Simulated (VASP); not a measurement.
# TeO: convergence, zero-field splitting by spin-spin coupling

TeO, molecule in box, 2 atoms in the cell. PBEsol, spin-spin zero-field splitting; PAW potentials Te, O (PBE set). VASP 6.6.1.

Wanted: D within 1 %.

Spin moment (muB): 2.

The series start from PRECFOCK: Accurate; Cutoff (eV): 430; Vacuum (Å): 8. Each series keeps the choices made before it, and each single choice may use up half of a tolerance. Times cover all steps of a run.

## PRECFOCK

| PRECFOCK | D (MHz) | Time (s) |
|---|---|---|
| Accurate | 1.566e4 | 130 |
| Normal | 1.566e4 | 98 |
| Fast | 1.571e4 | 85 |

Chosen: Fast, the fastest of those that stay within half of the tolerance.

## Cutoff (eV)

| Cutoff (eV) | D (MHz) | Time (s) |
|---|---|---|
| 300 | 1.474e4 | 55 |
| 360 | 1.543e4 | 95 |
| 430 | 1.571e4 | 85 |
| 520 | 1.578e4 | 142 |
| 700 (reference) | 1.576e4 | 191 |

Chosen: 430, the loosest value from which every tighter one stays within half of the tolerance.

## Vacuum (Å)

| Vacuum (Å) | D (MHz) | Time (s) |
|---|---|---|
| 6 | 1.574e4 | 64 |
| 8 | 1.571e4 | 85 |
| 10 | 1.565e4 | 187 |
| 12 | 1.57e4 | 346 |
| 15 (reference) | 1.574e4 | 695 |

Chosen: 12.

## All choices together

| Input | D (MHz) | Time (s) |
|---|---|---|
| default cutoff and precision without LASPH, at the starting vacuum (naive) | 1.545e4 | 44 |
| chosen settings | 1.57e4 | 346 |
| reference settings throughout | 1.569e4 | 1420 |

The tolerance is met.

The naive input against the chosen one: PREC left to the program instead of Accurate; ENCUT left to the program instead of 430; LASPH left to the program instead of yes; PRECFOCK Accurate instead of Fast.

## The input

INCAR.step1:
```
PREC = Accurate
ENCUT = 430
EDIFF = 1E-6
NELM = 200
ALGO = Normal
ISMEAR = 0
SIGMA = 0.01
LREAL = False
LASPH = True
LMAXMIX = 4
LORBIT = 11
LWAVE = True
LCHARG = False
GGA = PS
ISYM = 0
ISPIN = 2
NUPDOWN = 2
MAGMOM = 1 1
NBANDS = 12
IBRION = 2
NSW = 40
EDIFFG = -0.01
```

INCAR.step2:
```
PREC = Accurate
ENCUT = 430
EDIFF = 1E-7
NELM = 200
ALGO = Normal
ISMEAR = 0
SIGMA = 0.01
LREAL = False
LASPH = True
LMAXMIX = 4
LORBIT = 11
LWAVE = False
LCHARG = False
GGA = PS
ISYM = 3
ISPIN = 2
NUPDOWN = 2
MAGMOM = 1 1
NBANDS = 12
LDMATRIX = True
ISTART = 1
PRECFOCK = Fast
```

KPOINTS:
```
k-points
0
Gamma
  1 1 1
```

POSCAR.step1:
```
TeO
1.0
   12.0000000000      0.0000000000      0.0000000000
    0.0000000000     12.3000000000      0.0000000000
    0.0000000000      0.0000000000     14.4300000000
Te O
1 1
Direct
    0.5000000000      0.5000000000      0.4365904400
    0.5000000000      0.5000000000      0.5634095600
```

Commands (each step's output is kept before the next begins):
```
cat potpaw_PBE.64/Te/POTCAR potpaw_PBE.64/O/POTCAR > POTCAR
cp INCAR.step1 INCAR
cp POSCAR.step1 POSCAR
mpirun -np 4 vasp_std > vasp.out
cp CONTCAR POSCAR
cp INCAR.step2 INCAR
mpirun -np 4 vasp_std > vasp.out
```

Limits: The spin-orbit part of D isn't included, and with heavy atoms it is far larger than this; images across the vacuum add a share that falls as the box grows.

The chosen input took VASP 6.6.1 346 s on 4 cores (Intel Xeon Platinum 8259CL @ 2.50GHz (Skylake/Cascade Lake)), a shared host.
